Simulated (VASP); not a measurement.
# Ir in VASP: electric field gradients with LDA

Aim: the electric field gradients of Ir with LDA.

Everything below comes from runs of VASP 6.6.1. Logs are shortened: lines on timing, memory, paths and dates and some standing lists are left out, and cuts for length are marked.

## Step 1: The cell of the first run

The cell holds a slab with vacuum, 5 atoms: a = 2.695 Å, b = 2.695 Å, c = 21.550 Å, α = 90.00°, β = 90.00°, γ = 90.00°.

## Step 2: Electric field gradients, LDA

INCAR

```
ALGO = Normal
EDIFF = 1E-8
ENCUT = 520
ISIF = 2
ISMEAR = -1
LASPH = True
LCHARG = False
LEFG = True
LREAL = False
LWAVE = False
NBANDS = 30
NELM = 80
PREC = Accurate
SIGMA = 0.05
```

KPOINTS

```
k-points
0
Gamma
  16 16 1
```

POSCAR

```
Ir
1.0
    2.6949532601      0.0000000000      0.0000000000
    0.0000000000      2.6949532601      0.0000000000
    0.0000000000      0.0000000000     21.5495389093
Ir
5
Direct
    0.0000000000      0.0000000000      0.6720090077
    0.5000000000      0.5000000000      0.5884297220
    0.0000000000      0.0000000000      0.5000000000
    0.5000000000      0.5000000000      0.4115702780
    0.0000000000      0.0000000000      0.3279909923
```

Potentials or basis: VASP PAW LDA potentials, release 64 (Ir).

The run is started by

```sh
$ cat potpaw_LDA.64/Ir/POTCAR > POTCAR
$ mpirun -np 1 vasp_std > vasp.out
```

OUTCAR:

```text
EDIFF = 1E-8
   ENCUT = 520
   ISIF = 2
   ISMEAR = -1
   LASPH = True
   LREAL = False
   NELM = 80
   PREC = Accurate

 ion  position               nearest neighbor table
   1  0.000  0.000  0.672-   2 2.62   2 2.62   2 2.62   2 2.62
   2  0.500  0.500  0.588-   1 2.62   1 2.62   1 2.62   1 2.62   3 2.69   3 2.69   3 2.69   3 2.69

   3  0.000  0.000  0.500-   2 2.69   4 2.69   2 2.69   4 2.69   2 2.69   4 2.69   2 2.69   4 2.69

   4  0.500  0.500  0.412-   5 2.62   5 2.62   5 2.62   5 2.62   3 2.69   3 2.69   3 2.69   3 2.69

   5  0.000  0.000  0.328-   4 2.62   4 2.62   4 2.62   4 2.62

  LATTYP: Found a simple tetragonal cell.
 ALAT       =     2.6949532601
 C/A-ratio  =     7.9962570143

  Lattice vectors:

 A1 = (   2.6949532601,   0.0000000000,   0.0000000000)
 A2 = (   0.0000000000,   2.6949532601,   0.0000000000)
 A3 = (   0.0000000000,   0.0000000000,  21.5495389093)

Analysis of symmetry for initial positions (statically):
=====================================================================
 Subroutine PRICEL returns:
 Original cell was already a primitive cell.

 Routine SETGRP: Setting up the symmetry group for a
 simple tetragonal supercell.

 Subroutine GETGRP returns: Found 16 space group operations
 (whereof 16 operations were pure point group operations)
 out of a pool of 16 trial point group operations.

The static configuration has the point symmetry D_4h.

Analysis of symmetry for dynamics (positions and initial velocities):
=====================================================================
 Subroutine PRICEL returns:
 Original cell was already a primitive cell.

 Routine SETGRP: Setting up the symmetry group for a
 simple tetragonal supercell.

 Subroutine GETGRP returns: Found 16 space group operations
 (whereof 16 operations were pure point group operations)
 out of a pool of 16 trial point group operations.

The dynamic configuration has the point symmetry D_4h.

 Subroutine INISYM returns: Found 16 space group operations
 (whereof 16 operations are pure point group operations),
 and found     1 'primitive' translations

----------------------------------------------------------------------------------------

                                     Primitive cell

  volume of cell :     156.5094

  direct lattice vectors                    reciprocal lattice vectors
     2.694953260  0.000000000  0.000000000     0.371063949  0.000000000  0.000000000
     0.000000000  2.694953260  0.000000000     0.000000000  0.371063949  0.000000000
     0.000000000  0.000000000 21.549538909     0.000000000  0.000000000  0.046404705

  length of vectors
     2.694953260  2.694953260 21.549538909     0.371063949  0.371063949  0.046404705

  position of ions in fractional coordinates (direct lattice)
     0.000000000  0.000000000  0.672009008
     0.500000000  0.500000000  0.588429722
     0.000000000  0.000000000  0.500000000
     0.500000000  0.500000000  0.411570278
     0.000000000  0.000000000  0.327990992

  ion indices of the primitive-cell ions
   primitive index   ion index
                 1           1
                 2           2
                 3           3
                 4           4
                 5           5

----------------------------------------------------------------------------------------

 KPOINTS: k-points

Automatic generation of k-mesh.
[... 26 lines left out ...]
  0.187500  0.000000  0.000000      4.000000
  0.250000  0.000000  0.000000      4.000000
  0.312500  0.000000  0.000000      4.000000
[... 16 lines left out ...]
  0.437500  0.125000  0.000000      8.000000
  0.500000  0.125000  0.000000      4.000000
 [... further k-points ...]
   k-points           NKPTS =     45   k-points in BZ     NKDIM =     45   number of bands    NBANDS=     30
   number of dos      NEDOS =    301   number of ions     NIONS =      5
   total plane-waves  NPLWV =  64000
   dimension x,y,z NGX =    20 NGY =   20 NGZ =  160
   dimension x,y,z NGXF=    40 NGYF=   40 NGZF=  320
   ions per type =               5
   NGX,Y,Z   is equivalent  to a cutoff of  12.34, 12.34, 12.34 a.u.
   NGXF,Y,Z  is equivalent  to a cutoff of  24.68, 24.68, 24.69 a.u.
 SYSTEM =  unknown system
   PREC   = accura    normal or accurate (medium, high low for compatibility)
   ISTART =      0    job   : 0-new  1-cont  2-samecut
   ICHARG =      2    charge: 1-file 2-atom 10-const
   ISPIN  =      1    spin polarized calculation?
   LNONCOLLINEAR =      F non collinear calculations
   LSORBIT =      F    spin-orbit coupling
   LASPH  =      T    aspherical Exc in radial PAW
   ENCUT  =  520.0 eV  38.22 Ry    6.18 a.u.   5.01  5.01 40.07*2*pi/ulx,y,z
   NELM   =     80;   NELMIN=  2; NELMDL= -5     # of ELM steps
   EDIFF  = 0.1E-07   stopping-criterion for ELM
   LREAL  =      F    real-space projection
   EDIFFG = 0.1E-06   stopping-criterion for IOM
   NSW    =      0    number of steps for IOM
   IBRION =     -1    ionic relax: 0-MD 1-quasi-New 2-CG
   NFREE  =      0    steps in history (QN), initial steepest desc. (CG)
   ISIF   =      2    stress and relaxation
   ISYM   =      2    0-nonsym 1-usesym 2-fastsym
   POTIM  = 0.5000    time-step for ionic-motion
   TEBEG  =    0.0;   TEEND  =   0.0 temperature during run
   PSTRESS=    0.0 pullay stress
   NELECT =      45.0000    total number of electrons
   NUPDOWN=      -1.0000    fix difference up-down
   EMIN   =  10.00;   EMAX   =-10.00  energy-range for DOS
   EFERMI =   0.00;   METHOD = LEGACY
   ISMEAR =    -1;   SIGMA  =   0.05  broadening in eV -4-tet -1-fermi 0-gaus
   EFERMI_NEDOS =   21; number of points for ismear=-14 and -15
   IALGO  =     38    algorithm
   IMIX   =      4    mixing-type and parameters
     AMIX     =   0.40;   BMIX     =  1.00
     AMIX_MAG =   1.60;   BMIX_MAG =  1.00
  volume/ion in A,a.u.               =      31.30       211.24
  Fermi-wavevector in a.u.,A,eV,Ry     =   1.080518  2.041884 15.885075  1.167520
  Thomas-Fermi vector in A             =   2.216511
   LORBIT       =      0    0 simple, 1 ext, 2 COOP (PROOUT), +10 PAW based schemes
   GGA     = CA    functional components
   LHFCALC =     F    Hartree Fock is set to
   AEXX    =    0.0000 exact exchange contribution
   IVDW    =     0    specifies the selected vdW correction
   LEPSILON=     F    determine dielectric tensor
   LRPA    =     F    only Hartree local field effects (RPA)
 non-spin polarized calculation
  energy-cutoff  :      520.00
  volume of cell :      156.51
 maximum number of plane-waves:      4264
   NGX = 11   NGY = 11   NGZ = 81

 number of electron      44.9999997 magnetization

 Free energy of the ion-electron system (eV)
  ---------------------------------------------------
  ext. energy  EPLUGINS =         0.00000000
  ---------------------------------------------------
  free energy    TOTEN  =       -48.51552216 eV

  energy without entropy =      -48.47430603  energy(sigma->0) =      -48.49491409

 E-fermi :   1.4137     XC(G=0):  -7.2515

 val. band max:        1.4104795709   @ k =   0.5000   0.0625   0.0000
 cond. band min:       1.4155916020   @ k =   0.4375   0.3750   0.0000
 fundamental gap:      0.0051120311
 Fermi energy:         1.4137143185

 k-point     1 :       0.0000    0.0000    0.0000
  band No.  band energies     occupation
      1      -9.5052      2.00000
      2      -8.1300      2.00000
      3      -6.7116      2.00000
      4      -6.1045      2.00000
      5      -6.0668      2.00000
      6      -5.8783      2.00000
[... 781 lines left out ...]
     29       4.5635      0.00000
     30       4.6392      0.00000

 [... further k-points ...]
[... 5 lines left out ...]
  --------------------------------------------------------------------------------------
  -------------------------------------------------------------------------------------
  Total       -2.1179781     -2.1179781      2.1346237      0.0000000      0.0000000      0.0000000
  in kB      -21.6816135    -21.6816135     21.8520128      0.0000000      0.0000000      0.0000000
  external PRESSURE =      -7.1704047 kB  Pullay stress =       0.0000000 kB

 VOLUME and BASIS-vectors are now :
 -----------------------------------------------------------------------------
  energy-cutoff  :      520.00
  volume of cell :      156.51
      direct lattice vectors                 reciprocal lattice vectors
     2.694953260  0.000000000  0.000000000     0.371063949  0.000000000  0.000000000
     0.000000000  2.694953260  0.000000000     0.000000000  0.371063949  0.000000000
     0.000000000  0.000000000 21.549538909     0.000000000  0.000000000  0.046404705

 POSITION                                       TOTAL-FORCE (eV/Angst)
 -----------------------------------------------------------------------------------
      0.00000      0.00000     14.48148        -0.000000      0.000000      0.146685
      1.34748      1.34748     12.68039        -0.000000     -0.000000      0.285194
      0.00000      0.00000     10.77477         0.000000     -0.000000     -0.000000
      1.34748      1.34748      8.86915         0.000000     -0.000000     -0.285194
      0.00000      0.00000      7.06805         0.000000      0.000000     -0.146685
 -----------------------------------------------------------------------------------
    total drift:                               -0.000000      0.000000      0.000000

  FREE ENERGIE OF THE ION-ELECTRON SYSTEM (eV)
  ---------------------------------------------------
  free  energy   TOTEN  =       -48.5155221641 eV

  energy  without entropy=      -48.4743060250  energy(sigma->0) =      -48.49491409

 Electric field gradients (V/A^2)
---------------------------------------------------------------------
 ion       V_xx      V_yy      V_zz      V_xy      V_xz      V_yz
---------------------------------------------------------------------
   1     -99.818   -99.818   199.636    -0.000    -0.000    -0.000
   2      21.038    21.038   -42.076    -0.000     0.000     0.000
   3       0.648     0.648    -1.297    -0.000     0.000     0.000
   4      21.038    21.038   -42.076     0.000     0.000    -0.000
   5     -99.818   -99.818   199.636     0.000     0.000    -0.000
---------------------------------------------------------------------

 Electric field gradients after diagonalization (V/A^2)
 (convention: |V_zz| > |V_xx| > |V_yy|)
----------------------------------------------------------------------
 ion       V_xx      V_yy      V_zz     asymmetry (V_yy - V_xx)/ V_zz
----------------------------------------------------------------------
   1     -99.818   -99.818   199.636       0.000
   2      21.038    21.038   -42.076       0.000
   3       0.648     0.648    -1.297       0.000
   4      21.038    21.038   -42.076       0.000
   5     -99.818   -99.818   199.636       0.000
----------------------------------------------------------------------

           NMR quadrupolar parameters

 Cq : quadrupolar parameter    Cq=e*Q*V_zz/h
 eta: asymmetry parameters     (V_yy - V_xx)/ V_zz
 Q  : nuclear electric quadrupole moment in mb (millibarn)
----------------------------------------------------------------------
 ion       Cq(MHz)       eta       Q (mb)
----------------------------------------------------------------------
   1       0.483       0.000       1.000
   2      -0.102       0.000       1.000
   3      -0.003       0.000       1.000
   4      -0.102       0.000       1.000
   5       0.483       0.000       1.000
----------------------------------------------------------------------
```

Wall time 7.6 min (1 thread of Intel Xeon Platinum 8488C (Sapphire Rapids), shared host); peak memory 0.3 GiB.

Results:

```
Free energy   : -48.5155 eV
Largest force : 0.285 eV/Å
```

Forces in eV/Å, atoms in the order of the input:
```
Ir   0.000  0.000  0.147
Ir   0.000  0.000  0.285
Ir   0.000  0.000  0.000
Ir   0.000  0.000 -0.285
Ir   0.000  0.000 -0.147
```

Electric field gradients, principal values (V/Å²):
```
atom    least   middle  greatest (by size)
1 Ir  -99.818  -99.818             199.636
2 Ir   21.038   21.038             -42.076
3 Ir    0.648    0.648              -1.297
4 Ir   21.038   21.038             -42.076
5 Ir  -99.818  -99.818             199.636
```

Caveat: without QUAD_EFG the Cq values of the log hold for a quadrupole moment of 1 mb, not for the nuclei; spin-orbit coupling is left out, which moves the levels of the heavy elements.
